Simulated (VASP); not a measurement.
# MnRuN2 (R-3m) in VASP: relaxation of cell and atoms with PBE

Aim: the relaxation of cell and atoms of MnRuN2 with PBE.

All numbers are computed with VASP 6.6.1; they aren't measurements. Logs are shortened: lines on timing, memory, paths and dates and some standing lists are left out, and cuts for length are marked.

**1. The structure**

The structure is trigonal, space group R-3m (No. 166). The conventional cell has a = 3.041 Å, b = 3.041 Å, c = 16.509 Å, α = 90.00°, β = 90.00°, γ = 120.00°. Around Mn (site symmetry -3m) lie 6 N at 2.08 Å. Ru (site symmetry -3m) has 6 N at 2.40 Å as nearest neighbours. Around N (site symmetry 3m) lie 3 Mn at 2.08 Å.

The cell was built by a generator and needn't be a form met in nature.

**2. Relaxation of cell and atoms, PBE, collinear spin, ferromagnetic start**

Input file INCAR:

```
PREC = Normal ; ENCUT = 520
EDIFF = 1E-4 ; ISMEAR = 0
SIGMA = 0.15 ; LREAL = F
LASPH = T ; NELM = 60
ALGO = Fast ; ISIF = 3
LWAVE = F ; LCHARG = F
ISPIN = 2 ; MAGMOM = 4 1 0 0
LORBIT = 11 ; LMAXMIX = 4
GGA = PE ; IBRION = 2
NSW = 24 ; EDIFFG = -0.08
```

Input file KPOINTS:

```
regular mesh
0
Gamma
  6 6 6
```

Input file POSCAR:

```
MnRuN2
1.0
    1.5202547300      0.8777194800      5.5030595100
   -1.5202547300      0.8777194800      5.5030595100
    0.0000000000     -1.7554389600      5.5030595100
Mn Ru N
1 1 2
Direct
    0.5000000000      0.5000000000      0.5000000000
    0.0000000000      0.0000000000      0.0000000000
    0.2345000100      0.2345000100      0.2345000100
    0.7654999900      0.7654999900      0.7654999900
```

Potentials or basis: VASP PAW PBE potentials, release 64 (Mn_pv, Ru_pv, N).

The run is started by

```
$ cat potpaw_PBE.64/Mn_pv/POTCAR potpaw_PBE.64/Ru_pv/POTCAR potpaw_PBE.64/N/POTCAR > POTCAR
$ mpirun -np 1 vasp_std > vasp.out
```

OUTCAR:

```text
PREC = Normal
   ENCUT = 520
   EDIFF = 1E-4
   ISMEAR = 0
   LREAL = F
   LASPH = T
   NELM = 60
   ISIF = 3
   ISPIN = 2
   LORBIT = 11
   GGA = PE
   IBRION = 2
   NSW = 24
   EDIFFG = -0.08

 ion  position               nearest neighbor table
   1  0.500  0.500  0.500-   3 2.08   3 2.08   4 2.08   4 2.08   3 2.08   4 2.08   2 3.26   2 3.26
                             2 3.26   2 3.26   2 3.26   2 3.26
   2  0.000  0.000  0.000-   4 2.40   4 2.40   3 2.40   3 2.40   4 2.40   3 2.40   1 3.26   1 3.26
                             1 3.26   1 3.26   1 3.26   1 3.26
   3  0.235  0.235  0.235-   1 2.08   1 2.08   1 2.08   2 2.40   2 2.40   2 2.40
   4  0.765  0.765  0.765-   1 2.08   1 2.08   1 2.08   2 2.40   2 2.40   2 2.40

  LATTYP: Found a trigonal (rhomboedric) cell.
 ALAT       =     5.7762643551
 COS(alpha) =     0.8614620993

  Lattice vectors:

 A1 = (   1.5202547300,   0.8777194800,   5.5030595100)
 A2 = (  -1.5202547300,   0.8777194800,   5.5030595100)
 A3 = (   0.0000000000,  -1.7554389600,   5.5030595100)

Analysis of symmetry for initial positions (statically):
=====================================================================
 Subroutine PRICEL returns:
 Original cell was already a primitive cell.

 Routine SETGRP: Setting up the symmetry group for a
 trigonal (rhombohedral) supercell.

 Subroutine GETGRP returns: Found 12 space group operations
 (whereof 12 operations were pure point group operations)
 out of a pool of 12 trial point group operations.

The static configuration has the point symmetry D_3d.

Analysis of symmetry for dynamics (positions and initial velocities):
=====================================================================
 Subroutine PRICEL returns:
 Original cell was already a primitive cell.

 Routine SETGRP: Setting up the symmetry group for a
 trigonal (rhombohedral) supercell.

 Subroutine GETGRP returns: Found 12 space group operations
 (whereof 12 operations were pure point group operations)
 out of a pool of 12 trial point group operations.

The dynamic configuration has the point symmetry D_3d.

Analysis of structural, dynamic, and magnetic symmetry:
=====================================================================
 Subroutine PRICEL returns:
 Original cell was already a primitive cell.

 Routine SETGRP: Setting up the symmetry group for a
 trigonal (rhombohedral) supercell.

 Subroutine GETGRP returns: Found 12 space group operations
 (whereof 12 operations were pure point group operations)
 out of a pool of 12 trial point group operations.

The overall configuration has the point symmetry D_3d.

 Subroutine INISYM returns: Found 12 space group operations
 (whereof 12 operations are pure point group operations),
 and found     1 'primitive' translations

----------------------------------------------------------------------------------------

                                     Primitive cell

  volume of cell :      44.0583

  direct lattice vectors                    reciprocal lattice vectors
     1.520254730  0.877719480  5.503059510     0.328892251  0.189886029  0.060572366
    -1.520254730  0.877719480  5.503059510    -0.328892251  0.189886029  0.060572366
     0.000000000 -1.755438960  5.503059510     0.000000000 -0.379772058  0.060572366

  length of vectors
     5.776264355  5.776264355  5.776264356     0.384572267  0.384572267  0.384572266

  position of ions in fractional coordinates (direct lattice)
     0.500000000  0.500000000  0.500000000
     0.000000000  0.000000000  0.000000000
     0.234500010  0.234500010  0.234500010
     0.765499990  0.765499990  0.765499990

  ion indices of the primitive-cell ions
   primitive index   ion index
                 1           1
                 2           2
                 3           3
                 4           4

----------------------------------------------------------------------------------------

 KPOINTS: regular mesh

Automatic generation of k-mesh.
 Grid dimensions read from file:
 generate k-points for:    6    6    6

 Generating k-lattice:

  Cartesian coordinates                     Fractional coordinates (reciprocal lattice)
     0.054815375  0.031647672  0.010095394     0.166666667  0.000000000  0.000000000
    -0.054815375  0.031647672  0.010095394     0.000000000  0.166666667  0.000000000
     0.000000000 -0.063295343  0.010095394     0.000000000  0.000000000  0.166666667

  Length of vectors
     0.064095378  0.064095378  0.064095378

  Shift w.r.t. Gamma in fractional coordinates (k-lattice)
     0.000000000  0.000000000  0.000000000

 Subroutine IBZKPT returns following result:
 ===========================================

 Found     32 irreducible k-points:

 Following reciprocal coordinates:
            Coordinates               Weight
  0.000000  0.000000  0.000000      1.000000
  0.166667  0.000000 -0.000000      6.000000
  0.333333 -0.000000 -0.000000      6.000000
  0.500000  0.000000 -0.000000      3.000000
  0.166667  0.166667 -0.000000      6.000000
  0.333333  0.166667 -0.000000     12.000000
[... 16 lines left out ...]
  0.500000  0.500000  0.166667      6.000000
 -0.333333  0.500000  0.166667     12.000000
 [... further k-points ...]
   k-points           NKPTS =     32   k-points in BZ     NKDIM =     32   number of bands    NBANDS=     25
   number of dos      NEDOS =    301   number of ions     NIONS =      4
   total plane-waves  NPLWV =  32768
   dimension x,y,z NGX =    32 NGY =   32 NGZ =   32
   dimension x,y,z NGXF=    64 NGYF=   64 NGZF=   64
   ions per type =               1   1   2
   NGX,Y,Z   is equivalent  to a cutoff of   9.21,  9.21,  9.21 a.u.
   NGXF,Y,Z  is equivalent  to a cutoff of  18.42, 18.42, 18.42 a.u.
 SYSTEM =  unknown system
   PREC   = normal    normal or accurate (medium, high low for compatibility)
   ISTART =      0    job   : 0-new  1-cont  2-samecut
   ICHARG =      2    charge: 1-file 2-atom 10-const
   ISPIN  =      2    spin polarized calculation?
   LNONCOLLINEAR =      F non collinear calculations
   LSORBIT =      F    spin-orbit coupling
   LASPH  =      T    aspherical Exc in radial PAW
   ENCUT  =  520.0 eV  38.22 Ry    6.18 a.u.  10.74 10.74 10.74*2*pi/ulx,y,z
   NELM   =     60;   NELMIN=  2; NELMDL= -5     # of ELM steps
   EDIFF  = 0.1E-03   stopping-criterion for ELM
   LREAL  =      F    real-space projection
   EDIFFG = -.8E-01   stopping-criterion for IOM
   NSW    =     24    number of steps for IOM
   IBRION =      2    ionic relax: 0-MD 1-quasi-New 2-CG
   NFREE  =      1    steps in history (QN), initial steepest desc. (CG)
   ISIF   =      3    stress and relaxation
   ISYM   =      2    0-nonsym 1-usesym 2-fastsym
   POTIM  = 0.5000    time-step for ionic-motion
   TEBEG  =    0.0;   TEEND  =   0.0 temperature during run
   PSTRESS=    0.0 pullay stress
   NELECT =      37.0000    total number of electrons
   NUPDOWN=      -1.0000    fix difference up-down
   EMIN   =  10.00;   EMAX   =-10.00  energy-range for DOS
   EFERMI =   0.00;   METHOD = LEGACY
   ISMEAR =     0;   SIGMA  =   0.15  broadening in eV -4-tet -1-fermi 0-gaus
   EFERMI_NEDOS =   21; number of points for ismear=-14 and -15
   IALGO  =     68    algorithm
   IMIX   =      4    mixing-type and parameters
     AMIX     =   0.40;   BMIX     =  1.00
     AMIX_MAG =   1.60;   BMIX_MAG =  1.00
  volume/ion in A,a.u.               =      11.01        74.33
  Fermi-wavevector in a.u.,A,eV,Ry     =   1.544541  2.918760 32.458169  2.385608
  Thomas-Fermi vector in A             =   2.650048
   LORBIT       =     11    0 simple, 1 ext, 2 COOP (PROOUT), +10 PAW based schemes
   GGA     = PE    functional components
   LHFCALC =     F    Hartree Fock is set to
   AEXX    =    0.0000 exact exchange contribution
   IVDW    =     0    specifies the selected vdW correction
   LEPSILON=     F    determine dielectric tensor
   LRPA    =     F    only Hartree local field effects (RPA)
 conjugate gradient relaxation of ions
 spin polarized calculation
 RMM-DIIS sequential band-by-band and
 Gauss-broadening in eV      SIGMA  =   0.15
  energy-cutoff  :      520.00
  volume of cell :       44.06
 maximum number of plane-waves:      1202
   NGX = 21   NGY = 21   NGZ = 21

--------------------------------------- Ionic step        1  -------------------------------------------

 number of electron      37.0000022 magnetization       3.9868167

 Free energy of the ion-electron system (eV)
  ---------------------------------------------------
  ext. energy  EPLUGINS =         0.00000000
  ---------------------------------------------------
  free energy    TOTEN  =       -32.71353205 eV

  energy without entropy =      -32.67595266  energy(sigma->0) =      -32.69474236

 E-fermi :   8.4288     XC(G=0): -12.6235

 val. band max:        8.4216175120   @ k =   0.3333   0.3333   0.1667
 cond. band min:       8.4451260424   @ k =  -0.3333   0.3333   0.3333
 fundamental gap:      0.0235085304
 Fermi energy:         8.4288099973

 spin component 1

 k-point     1 :       0.0000    0.0000    0.0000
  band No.  band energies     occupation
      1     -42.1337      1.00000
      2     -42.0718      1.00000
      3     -42.0718      1.00000
      4     -35.0256      1.00000
      5     -34.6598      1.00000
      6     -34.6598      1.00000
[... 661 lines left out ...]
     24      10.4575      0.00000
     25      14.5080      0.00000

 [... further k-points ...]

 spin component 2

 k-point     1 :       0.0000    0.0000    0.0000
  band No.  band energies     occupation
      1     -38.6539      1.00000
      2     -38.6361      1.00000
      3     -38.6361      1.00000
      4     -34.3744      1.00000
      5     -34.1010      1.00000
      6     -34.1010      1.00000
[... 661 lines left out ...]
     24      11.6545      0.00000
     25      14.7614      0.00000

 [... further k-points ...]

------------------------ aborting loop because EDIFF is reached ----------------------------------------

  FORCE on cell =-STRESS in cart. coord.  units (eV):
  Direction    XX          YY          ZZ          XY          YZ          ZX
  --------------------------------------------------------------------------------------
  -------------------------------------------------------------------------------------
  Total       -6.9851610     -6.9851610     -9.2461153      0.0000000      0.0000000      0.0000000
  in kB     -254.0150448   -254.0150462   -336.2345415      0.0000000      0.0000000      0.0000000
  external PRESSURE =    -281.4215442 kB  Pullay stress =       0.0000000 kB
[... 99 lines left out ...]
  FREE ENERGIE OF THE ION-ELECTRON SYSTEM (eV)
  ---------------------------------------------------
  free  energy   TOTEN  =       -32.6983698124 eV

  energy  without entropy=      -32.6272884923  energy(sigma->0) =      -32.66282915

[... ionic steps 4 to 15 ...]

--------------------------------------- Ionic step       16  -------------------------------------------

 number of electron      37.0000040 magnetization       0.0156324

------------------------ aborting loop because EDIFF is reached ----------------------------------------
[... 71 lines left out ...]
--------------------------------------- Ionic step       18  -------------------------------------------

 number of electron      37.0000035 magnetization       0.0098844

 Free energy of the ion-electron system (eV)
  ---------------------------------------------------
  ext. energy  EPLUGINS =         0.00000000
  ---------------------------------------------------
  free energy    TOTEN  =       -33.17197166 eV

  energy without entropy =      -33.12306253  energy(sigma->0) =      -33.14751710

 E-fermi :  11.5818     XC(G=0): -13.9490

 val. band max:       11.5751208178   @ k =  -0.1667   0.3333   0.1667
 cond. band min:      11.5925730561   @ k =   0.5000   0.1667  -0.0000
 fundamental gap:      0.0174522383
 Fermi energy:        11.5818097279

 spin component 1

 k-point     1 :       0.0000    0.0000    0.0000
  band No.  band energies     occupation
      1     -36.9241      1.00000
      2     -36.8421      1.00000
      3     -36.8421      1.00000
      4     -32.1992      1.00000
      5     -31.7041      1.00000
      6     -31.7041      1.00000
[... 661 lines left out ...]
     24      15.2437      0.00000
     25      19.6804      0.00000

 [... further k-points ...]

 spin component 2

 k-point     1 :       0.0000    0.0000    0.0000
  band No.  band energies     occupation
      1     -36.9186      1.00000
      2     -36.8453      1.00000
      3     -36.8453      1.00000
      4     -32.1948      1.00000
      5     -31.7018      1.00000
      6     -31.7018      1.00000
[... 661 lines left out ...]
     24      15.2449      0.00000
     25      19.6820      0.00000

 [... further k-points ...]

------------------------ aborting loop because EDIFF is reached ----------------------------------------

  FORCE on cell =-STRESS in cart. coord.  units (eV):
  Direction    XX          YY          ZZ          XY          YZ          ZX
  --------------------------------------------------------------------------------------
  -------------------------------------------------------------------------------------
  Total       -0.0220667     -0.0220667      0.0757252      0.0000000     -0.0000000      0.0000000
  in kB       -0.9966230     -0.9966230      3.4200614      0.0000000     -0.0000000      0.0000000
  external PRESSURE =       0.4756051 kB  Pullay stress =       0.0000000 kB
[... 19 lines left out ...]
  FREE ENERGIE OF THE ION-ELECTRON SYSTEM (eV)
  ---------------------------------------------------
  free  energy   TOTEN  =       -33.1719716607 eV

  energy  without entropy=      -33.1230625332  energy(sigma->0) =      -33.14751710

 reached required accuracy - stopping structural energy minimisation

 total charge

# of ion       s       p       d       tot
------------------------------------------
    1        0.301   6.355   5.214  11.870
    2        0.302   6.291   6.029  12.622
    3        1.242   2.423   0.000   3.665
    4        1.242   2.423   0.000   3.665
--------------------------------------------------
tot          3.087  17.492  11.243  31.822

 magnetization (x)

# of ion       s       p       d       tot
------------------------------------------
    1        0.000   0.000   0.003   0.003
    2        0.000   0.000   0.003   0.003
    3        0.000   0.000   0.000   0.001
    4        0.000   0.000   0.000   0.001
--------------------------------------------------
tot          0.000   0.001   0.006   0.007
```

Wall time 10 min (1 thread of Intel Xeon Platinum 8375C at 2.90GHz (Ice Lake), shared host); peak memory 0.26 GiB.

Results:

```
Free energy                                           : -33.1720 eV
Relaxed volume                                        : 8.87 Å³/atom
Relaxed cell                                          : a = 5.663 Å, b = 5.663 Å, c = 5.663 Å, α = 28.05°, β = 28.05°, γ = 28.05°
Space group after relaxing (to 0.05 Å)                : R-3m (No. 166)
Energy gained by relaxing                             : 114.6 meV/atom
Ionic steps                                           : 18
Pressure after relaxing                               : 0.0 GPa
Largest force after relaxing                          : 0.079 eV/Å
Band gap on the k mesh                                : none (metal or under the smearing width)
Net moment                                            : 0.01 μB per cell
Valence electrons inside the program's atomic spheres : Mn 11.87; Ru 12.62; N 3.67
```

Forces on the atoms (eV/Å):
```
Mn   0.000  0.000  0.000
Ru   0.000  0.000  0.000
N    0.000  0.000 -0.079
N    0.000  0.000  0.079
```

The path:
```tsv
step	energy change (eV)	largest force (eV/Å)	pressure (GPa)	volume (Å³)
1	0.0000	1.1834	-28.14	44.06
2	0.0972	1.5173	37.17	32.83
3	0.0152	1.2906	-17.06	38.77
4	-0.1805	1.4501	-2.88	36.36
5	-0.1876	1.4841	3.11	35.67
6	-0.3284	0.2877	4.53	35.34
7	-0.3349	0.0351	5.40	35.26
8	-0.3624	0.1497	-8.19	36.71
9	-0.3729	0.1083	-5.14	36.28
10	-0.4197	0.1599	-4.49	36.28
11	-0.4225	0.1597	-5.19	36.27
12	-0.4277	0.1505	-4.87	36.27
13	-0.4370	0.0967	-6.28	36.25
14	-0.4337	0.1171	-7.71	36.20
15	-0.4407	0.1000	-6.52	36.24
16	-0.4518	0.0678	3.65	34.95
17	-0.4593	0.0802	0.52	35.43
18	-0.4584	0.0793	0.05	35.47
```

Final structure:
```
Mn Ru N
1.0
     1.37250    0.79241    5.43631
    -1.37250    0.79241    5.43631
     0.00000   -1.58482    5.43631
Mn Ru N
1 1 2
Direct
  0.50000 0.50000 0.50000
  0.00000 0.00000 0.00000
  0.24413 0.24413 0.24413
  0.75587 0.75587 0.75587
```

Caveat: the k mesh is coarse (spacing up to 0.40 Å⁻¹), so the values aren't converged; the starting moments collapsed, and a magnetic state may lie lower; the volume moved by over 15 % at a fixed basis, so the end points are rough; the relaxation stopped at a loose force limit of 0.08 eV/Å, so its end isn't a converged minimum. With open d or f shells a metallic result of PBE can be an artefact of self-interaction; +U or a hybrid may open a gap.
